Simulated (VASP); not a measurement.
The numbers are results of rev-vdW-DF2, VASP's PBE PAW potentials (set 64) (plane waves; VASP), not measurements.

The input files of a VASP run:

### INCAR
```
SYSTEM = MnAs
PREC = Accurate
ENCUT = 520
EDIFF = 1E-7
NELM = 100
ALGO = Normal
LREAL = .FALSE.
LASPH = .TRUE.
ISMEAR = 1
SIGMA = 0.1
GGA = MK
PARAM1 = 0.1234568
PARAM2 = 0.7114
ZAB_VDW = -1.8867
LUSE_VDW = .TRUE.
AGGAC = 0.0
LMAXMIX = 4
ISPIN = 2
MAGMOM = 2.7 2.7 -0.1 -0.1
LORBIT = 10
LWAVE = .FALSE.
LCHARG = .FALSE.
ISIF = 4
IBRION = 2
NSW = 30
EDIFFG = -0.01
```

File KPOINTS:
```
Automatic mesh
0
Gamma
10 10 6
0 0 0
```

File POSCAR:
```
MnAs
1
    1.7952063557    -3.1093881603     0.0000000000
    1.7952063557     3.1093881603     0.0000000000
    0.0000000000     0.0000000000     5.3825862890
Mn As
2 2
Direct
  0.0000000000   0.0000000000   0.5000000000
  0.0000000000   0.0000000000   0.0000000000
  0.3333330000   0.6666670000   0.2500000000
  0.6666670000   0.3333330000   0.7500000000
```

POTCAR, in this order: Mn_pv As (PBE.64 set). Program: vasp_std.

Task: Estimate the energy per atom (σ→0), cell moment, band gap (on the k-mesh).

Result: 
```
Property                                                    Result
------------------------  ----------------------------------------
energy per atom (σ→0)                               -4.987 eV/atom
cell moment                                                4.93 μB
band gap (on the k-mesh)  none (metal, semimetal or under 0.01 eV)
```

**OSZICAR**
```
...
DAV:   2    -0.199480489079E+02    0.12582E-02   -0.24603E-03  6261   0.524E-01    0.175E-01
DAV:   3    -0.199478648219E+02    0.18409E-03   -0.13416E-03  5980   0.415E-01    0.139E-01
DAV:   4    -0.199476918490E+02    0.17297E-03   -0.45378E-04  6033   0.226E-01    0.359E-02
DAV:   5    -0.199476904153E+02    0.14337E-05   -0.26890E-05  5739   0.387E-02    0.162E-02
DAV:   6    -0.199476897417E+02    0.67364E-06   -0.24842E-06  6388   0.152E-02    0.666E-03
DAV:   7    -0.199476910203E+02   -0.12786E-05   -0.52981E-07  4878   0.695E-03    0.298E-03
DAV:   8    -0.199476911038E+02   -0.83519E-07   -0.62585E-08  2832   0.291E-03
   3 F= -.19947691E+02 E0= -.19948149E+02  d E =-.108308E-03  mag=     4.9336
```

The compound is MnAs in the NiAs type structure. This cell is one point of a volume scan, at 0.97 of the reference volume. Symmetry was kept, so distortions that lower it aren't found.
